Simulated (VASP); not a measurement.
Method: PBEsol GGA, VASP's PBE PAW potentials (set 64) (plane waves; VASP).

VASP input:

**INCAR**
```
# general
SYSTEM   =  TiO2
PREC     =  Accurate
ENCUT    =  520
LREAL    =  F
LASPH    =  T
NBANDS   =  84

# electronic loop
EDIFF    =  1E-7   # SCF stop (eV)
NELM     =  100
ALGO     =  Normal
LMAXMIX  =  4

# smearing
ISMEAR   =  0   # Gaussian
SIGMA    =  0.01   # width (eV)

# functional
GGA      =  PS

# output
LWAVE    =  F
LCHARG   =  F
NEDOS    =  1001

# other
LOPTICS  =  T
CSHIFT   =  0.1
```

### KPOINTS
```
Automatic mesh
0
gamma
  9 9 13
```

POSCAR:
```
TiO2
1
    4.5947055636     0.0000000000     0.0000000000
    0.0000000000     4.5947055636     0.0000000000
    0.0000000000     0.0000000000     2.9437176444
Ti O
2 4
Direct
  0.0000000000   0.0000000000   0.0000000000
  0.5000000000   0.5000000000   0.5000000000
  0.3042739349   0.3042739349   0.0000000000
  0.8042739349   0.1957260651   0.5000000000
  0.1957260651   0.8042739349   0.5000000000
  0.6957260651   0.6957260651   0.0000000000
```

POTCAR, in this order: Ti_sv O (PBE.64 set). Program: vasp_std.

What VASP printed:

File OUTCAR:
```
 ion  position               nearest neighbor table
   1  0.000  0.000  0.000-   4 1.95   5 1.95   4 1.95   5 1.95   3 1.98   6 1.98
   2  0.500  0.500  0.500-   3 1.95   6 1.95   3 1.95   6 1.95   5 1.98   4 1.98
   3  0.304  0.304  0.000-   2 1.95   2 1.95   1 1.98
   4  0.804  0.196  0.500-   1 1.95   1 1.95   2 1.98
   5  0.196  0.804  0.500-   1 1.95   1 1.95   2 1.98
   6  0.696  0.696  0.000-   2 1.95   2 1.95   1 1.98
  LATTYP: Found a simple tetragonal cell.
 ALAT       =     4.5947055636
 C/A-ratio  =     0.6406760137
 Subroutine PRICEL returns:
 Original cell was already a primitive cell.
 Subroutine GETGRP returns: Found 16 space group operations
The static configuration has the point symmetry D_2h.
 The point group associated with its full space group is D_4h.
The dynamic configuration has the point symmetry D_2h.
 Subroutine INISYM returns: Found 16 space group operations
 Subroutine IBZKPT returns following result:
 Found    105 irreducible k-points:

 Following reciprocal coordinates:
            Coordinates               Weight
  0.000000  0.000000  0.000000      1.000000
  0.111111  0.000000  0.000000      4.000000
  0.222222  0.000000  0.000000      4.000000
  0.333333  0.000000  0.000000      4.000000
  0.444444  0.000000  0.000000      4.000000
  0.111111  0.111111  0.000000      4.000000
  0.222222  0.111111  0.000000      8.000000
  0.333333  0.111111  0.000000      8.000000
  0.444444  0.111111  0.000000      8.000000
  0.222222  0.222222  0.000000      4.000000
  0.333333  0.222222  0.000000      8.000000
  0.444444  0.222222  0.000000      8.000000
  0.333333  0.333333  0.000000      4.000000
  0.444444  0.333333  0.000000      8.000000
  0.444444  0.444444  0.000000      4.000000
  0.000000  0.000000  0.076923      2.000000
  0.111111  0.000000  0.076923      8.000000
  0.222222  0.000000  0.076923      8.000000
  0.333333  0.000000  0.076923      8.000000
  0.444444  0.000000  0.076923      8.000000
  0.111111  0.111111  0.076923      8.000000
  0.222222  0.111111  0.076923     16.000000
  0.333333  0.111111  0.076923     16.000000
  0.444444  0.111111  0.076923     16.000000
  0.222222  0.222222  0.076923      8.000000
  0.333333  0.222222  0.076923     16.000000
  0.444444  0.222222  0.076923     16.000000
  0.333333  0.333333  0.076923      8.000000
  0.444444  0.333333  0.076923     16.000000
  0.444444  0.444444  0.076923      8.000000
  0.000000  0.000000  0.153846      2.000000
  0.111111  0.000000  0.153846      8.000000
  0.222222  0.000000  0.153846      8.000000
  0.333333  0.000000  0.153846      8.000000
  0.444444  0.000000  0.153846      8.000000
  0.111111  0.111111  0.153846      8.000000
  0.222222  0.111111  0.153846     16.000000
  0.333333  0.111111  0.153846     16.000000
  0.444444  0.111111  0.153846     16.000000
  0.222222  0.222222  0.153846      8.000000
   k-points           NKPTS =    105   k-points in BZ     NKDIM =    105   number of bands    NBANDS=     84
   number of dos      NEDOS =   1001   number of ions     NIONS =      6
   total plane-waves  NPLWV =  31104
   dimension x,y,z NGX =    36 NGY =   36 NGZ =   24
   dimension x,y,z NGXF=    72 NGYF=   72 NGZF=   48
   ions per type =               2   4
   PREC   = accura    normal or accurate (medium, high low for compatibility)
   ISTART =      0    job   : 0-new  1-cont  2-samecut
   ICHARG =      2    charge: 1-file 2-atom 10-const
   ISPIN  =      1    spin polarized calculation?
   LNONCOLLINEAR =      F non collinear calculations
   LSORBIT =      F    spin-orbit coupling
   INIWAV =      1    electr: 0-lowe 1-rand  2-diag
...
```

**OSZICAR**
```
       N       E                     dE             d eps       ncg     rms          rms(c)
DAV:   1     0.506302259384E+03    0.50630E+03   -0.16688E+04 17792   0.672E+02
DAV:   2    -0.127579951495E+02   -0.51906E+03   -0.46917E+03 17848   0.231E+02
DAV:   3    -0.699948613001E+02   -0.57237E+02   -0.54703E+02 21796   0.774E+01
DAV:   4    -0.725725066433E+02   -0.25776E+01   -0.25542E+01 20648   0.144E+01
DAV:   5    -0.726098883685E+02   -0.37382E-01   -0.37374E-01 19900   0.165E+00    0.325E+01
DAV:   6    -0.570503946845E+02    0.15559E+02   -0.37728E+00 24264   0.343E+01    0.122E+01
DAV:   7    -0.564020707550E+02    0.64832E+00   -0.24429E+00 20996   0.107E+01    0.909E+00
DAV:   8    -0.572036022995E+02   -0.80153E+00   -0.36922E-01 20968   0.104E+01    0.104E+01
DAV:   9    -0.561235460588E+02    0.10801E+01   -0.24182E-01 20112   0.639E+00    0.217E+00
DAV:  10    -0.560976258636E+02    0.25920E-01   -0.56990E-02 22644   0.134E+00    0.673E-01
DAV:  11    -0.561002645859E+02   -0.26387E-02   -0.84048E-03 18796   0.402E-01    0.431E-01
DAV:  12    -0.560989799722E+02    0.12846E-02   -0.27775E-04 20520   0.217E-01    0.696E-02
DAV:  13    -0.560990044604E+02   -0.24488E-04   -0.83536E-05 20628   0.357E-02    0.260E-02
DAV:  14    -0.560990017873E+02    0.26731E-05   -0.75157E-06 20564   0.948E-03    0.134E-02
DAV:  15    -0.560990011271E+02    0.66020E-06   -0.68392E-07 23372   0.676E-03    0.157E-03
DAV:  16    -0.560990011699E+02   -0.42754E-07   -0.25069E-07 19716   0.243E-03
   1 F= -.56099001E+02 E0= -.56099001E+02  d E =-.349734E-15
 imaginary and real dielectric function
```

### OUTCAR
```
------------------------ aborting loop because EDIFF is reached ----------------------------------------
  FORCE on cell =-STRESS in cart. coord.  units (eV):
  Direction    XX          YY          ZZ          XY          YZ          ZX
  --------------------------------------------------------------------------------------
  Total       -0.0512075     -0.0512075     -0.1120090     -0.0000000      0.0000000      0.0000000
  in kB       -1.3201797     -1.3201797     -2.8876983     -0.0000000      0.0000000      0.0000000
  external PRESSURE =      -1.8426859 kB  Pullay stress =       0.0000000 kB
  volume of cell :       62.15
      direct lattice vectors                 reciprocal lattice vectors
     4.594705564  0.000000000  0.000000000     0.217641802  0.000000000  0.000000000
     0.000000000  4.594705564  0.000000000     0.000000000  0.217641802  0.000000000
     0.000000000  0.000000000  2.943717644     0.000000000  0.000000000  0.339706494
 POSITION                                       TOTAL-FORCE (eV/Angst)
 -----------------------------------------------------------------------------------
      0.00000      0.00000      0.00000         0.000000      0.000000      0.000000
      2.29735      2.29735      1.47186         0.000000      0.000000      0.000000
      1.39805      1.39805      0.00000         0.009686      0.009686      0.000000
      3.69540      0.89930      1.47186         0.009686     -0.009686      0.000000
      0.89930      3.69540      1.47186        -0.009686      0.009686      0.000000
      3.19666      3.19666      0.00000        -0.009686     -0.009686     -0.000000
 -----------------------------------------------------------------------------------
    total drift:                               -0.000000      0.000000      0.000000
  FREE ENERGIE OF THE ION-ELECTRON SYSTEM (eV)
  ---------------------------------------------------
  free  energy   TOTEN  =       -56.0990011699 eV

  energy  without entropy=      -56.0990011699  energy(sigma->0) =      -56.09900117

 plasma frequency squared (from intraband transitions) (eV^2)
  --------------------------------------------------------------------------------------
       0.000      -0.000       0.000
      -0.000       0.000       0.000
       0.000       0.000       0.000

 plasma frequency squared (from interband transitions, int dw w eps(2)(w)) (eV^2)
  --------------------------------------------------------------------------------------
     721.132       0.000      -0.000      -0.000       0.000       0.000
      -0.000       0.000     721.132       0.000       0.000       0.000
       0.000       0.000       0.000       0.000     723.658       0.000
```
(Selected blocks of OUTCAR.)

The dielectric response may not be converged in the k-mesh; for small gaps it tends to come out too large.

The compound is TiO2 in the rutile structure. It was relaxed first.
